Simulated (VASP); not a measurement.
All values below come from PBE GGA, VASP's PBE PAW potentials (set 64) (plane waves; VASP).

VASP input:

File POSCAR:
```
PbI2
1
    2.2800000000    -3.9490760000     0.0000000000
    2.2800000000     3.9490760000     0.0000000000
    0.0000000000     0.0000000000     6.9800000000
Pb I
1 2
Direct
  0.0000000000   0.0000000000   0.0000000000
  0.3333330000   0.6666670000   0.2680000000
  0.6666670000   0.3333330000   0.7320000000
```

File KPOINTS:
```
Automatic mesh
0
Monkhorst-Pack
3 3 2
0 0 0
```

### INCAR
```
# general
SYSTEM  = PbI2
PREC    = Accurate
ENCUT   = 400   # plane-wave cut-off (eV)
LREAL   = .False.
LASPH   = .True.

# electronic loop
EDIFF   = 1E-6   # SCF stop (eV)
NELM    = 100   # most electronic steps
ALGO    = Normal   # blocked Davidson
LMAXMIX = 4   # l cut-off of mixed one-centre charges

# smearing
ISMEAR  = 0   # Gaussian
SIGMA   = 0.05   # width (eV)

# functional
GGA     = PE   # PBE

# ions
ISIF    = 2   # forces and stress, cell fixed

# output
LWAVE   = .False.
LCHARG  = .False.
```

POTCAR, in this order: Pb_d I (PBE.64 set). Program: vasp_std.

Output

**OUTCAR**
```
 ion  position               nearest neighbor table
   1  0.000  0.000  0.000-   2 3.23   3 3.23   3 3.23   2 3.23   3 3.23   2 3.23
   2  0.333  0.667  0.268-   1 3.23   1 3.23   1 3.23
   3  0.667  0.333  0.732-   1 3.23   1 3.23   1 3.23
  LATTYP: Found a hexagonal cell.
 ALAT       =     4.5600001375
 C/A-ratio  =     1.5307017082
 Subroutine PRICEL returns:
 Original cell was already a primitive cell.
 Subroutine GETGRP returns: Found 12 space group operations
The static configuration has the point symmetry D_3d.
The dynamic configuration has the point symmetry D_3d.
 Subroutine INISYM returns: Found 12 space group operations
 Subroutine IBZKPT returns following result:
 Found      4 irreducible k-points:

 Following reciprocal coordinates:
            Coordinates               Weight
  0.000000  0.000000  0.250000      2.000000
  0.333333  0.000000  0.250000      6.000000
  0.000000  0.333333  0.250000      6.000000
  0.333333  0.333333  0.250000      4.000000
   k-points           NKPTS =      4   k-points in BZ     NKDIM =      4   number of bands    NBANDS=     18
   number of dos      NEDOS =    301   number of ions     NIONS =      3
   total plane-waves  NPLWV =  43200
   dimension x,y,z NGX =    30 NGY =   30 NGZ =   48
   dimension x,y,z NGXF=    60 NGYF=   60 NGZF=   96
   ions per type =               1   2
   PREC   = accura    normal or accurate (medium, high low for compatibility)
   ISTART =      0    job   : 0-new  1-cont  2-samecut
   ICHARG =      2    charge: 1-file 2-atom 10-const
   ISPIN  =      1    spin polarized calculation?
   LNONCOLLINEAR =      F non collinear calculations
   LSORBIT =      F    spin-orbit coupling
   INIWAV =      1    electr: 0-lowe 1-rand  2-diag
   ENCUT  =  400.0 eV  29.40 Ry    5.42 a.u.   7.44  7.44 11.38*2*pi/ulx,y,z
   NELM   =    100;   NELMIN=  2; NELMDL= -5     # of ELM steps
   EDIFF  = 0.1E-05   stopping-criterion for ELM
   LREAL  =      F    real-space projection
   NLSPLINE    = F    spline interpolate recip. space projectors
   LMAXMIX     =    4 max onsite mixed and CHGCAR
   VOSKOWN=      0    Vosko Wilk Nusair interpolation
   EDIFFG = 0.1E-04   stopping-criterion for IOM
   NSW    =      0    number of steps for IOM
   NBLOCK =      1;   KBLOCK =      1    inner block; outer block
   IBRION =     -1    ionic relax: 0-MD 1-quasi-New 2-CG
   NFREE  =      0    steps in history (QN), initial steepest desc. (CG)
   ISIF   =      2    stress and relaxation
   ISYM   =      2    0-nonsym 1-usesym 2-fastsym
   TEIN   =    0.0    initial temperature
   TEBEG  =    0.0;   TEEND  =   0.0 temperature during run
   SMASS  =  -3.00    Nose mass-parameter (am)
   PSTRESS=    0.0 pullay stress
   NELECT =      28.0000    total number of electrons
   EFERMI =   0.00;   METHOD = LEGACY
   ISMEAR =     0;   SIGMA  =   0.05  broadening in eV -4-tet -1-fermi 0-gaus
   IALGO  =     38    algorithm
   LDIAG  =      T    sub-space diagonalisation (order eigenvalues)
   IMIX   =      4    mixing-type and parameters
     AMIX     =   0.40;   BMIX     =  1.00
     AMIX_MAG =   1.60;   BMIX_MAG =  1.00
     AMIN     =   0.10
   GGA     = PE    functional components
   VOSKOWN =     0    Vosko Wilk Nusair interpolation
   LHFCALC =     F    Hartree Fock is set to
   LHFONE  =     F    Hartree Fock one center treatment
   AEXX    =    0.0000 exact exchange contribution
   IVDW    =     0    specifies the selected vdW correction
   LEPSILON=     F    determine dielectric tensor
   LRPA    =     F    only Hartree local field effects (RPA)
  energy-cutoff  :      400.00
  volume of cell :      125.69
      direct lattice vectors                 reciprocal lattice vectors
     2.280000000 -3.949076000  0.000000000     0.219298246 -0.126611896  0.000000000
     2.280000000  3.949076000  0.000000000     0.219298246  0.126611896  0.000000000
...
```

OSZICAR:
```
       N       E                     dE             d eps       ncg     rms          rms(c)
DAV:   1     0.211807827163E+03    0.21181E+03   -0.10288E+04   144   0.111E+03
DAV:   2     0.795353731134E+01   -0.20385E+03   -0.20101E+03   168   0.306E+02
DAV:   3    -0.824263205297E+01   -0.16196E+02   -0.16103E+02   200   0.922E+01
DAV:   4    -0.872629780705E+01   -0.48367E+00   -0.48325E+00   180   0.212E+01
DAV:   5    -0.873707904929E+01   -0.10781E-01   -0.10781E-01   184   0.265E+00    0.360E+00
DAV:   6    -0.855783885751E+01    0.17924E+00   -0.46099E-01   176   0.480E+00    0.244E+00
DAV:   7    -0.855487613655E+01    0.29627E-02   -0.18182E-01   162   0.226E+00    0.111E+00
DAV:   8    -0.855727285214E+01   -0.23967E-02   -0.23812E-02   148   0.148E+00    0.230E-01
DAV:   9    -0.855733074323E+01   -0.57891E-04   -0.31338E-03   164   0.477E-01    0.100E-01
DAV:  10    -0.855745470292E+01   -0.12396E-03   -0.40485E-04   146   0.169E-01    0.286E-02
DAV:  11    -0.855747023222E+01   -0.15529E-04   -0.43853E-05   178   0.420E-02    0.130E-02
DAV:  12    -0.855747218727E+01   -0.19551E-05   -0.82629E-06   156   0.171E-02    0.367E-03
DAV:  13    -0.855747222957E+01   -0.42308E-07   -0.50129E-07    88   0.516E-03
   1 F= -.85574722E+01 E0= -.85574722E+01  d E =-.621903E-16
```

File OUTCAR:
```
------------------------ aborting loop because EDIFF is reached ----------------------------------------
  FORCE on cell =-STRESS in cart. coord.  units (eV):
  Direction    XX          YY          ZZ          XY          YZ          ZX
  --------------------------------------------------------------------------------------
  Total        1.1202989      1.1202990      1.0287831      0.0000000      0.0000000      0.0000000
  in kB       14.2800179     14.2800190     13.1135006      0.0000000      0.0000000      0.0000000
  external PRESSURE =      13.8911792 kB  Pullay stress =       0.0000000 kB
  volume of cell :      125.69
      direct lattice vectors                 reciprocal lattice vectors
     2.280000000 -3.949076000  0.000000000     0.219298246 -0.126611896  0.000000000
     2.280000000  3.949076000  0.000000000     0.219298246  0.126611896  0.000000000
     0.000000000  0.000000000  6.980000000     0.000000000  0.000000000  0.143266476
  FREE ENERGIE OF THE ION-ELECTRON SYSTEM (eV)
  ---------------------------------------------------
  free  energy   TOTEN  =        -8.5574722296 eV

  energy  without entropy=       -8.5574722296  energy(sigma->0) =       -8.55747223
```
(Selected blocks of OUTCAR.)

The compound is PbI2 in the 1T layered structure. The cell was not relaxed at this level. The k-mesh is coarse (spacing up to 0.53 per Å, 2π included), so the numbers may not be converged in it. The run is one of a series of settings (KPOINTS 3×3×2 Monkhorst-Pack mesh against the base run), some of them coarse on purpose.
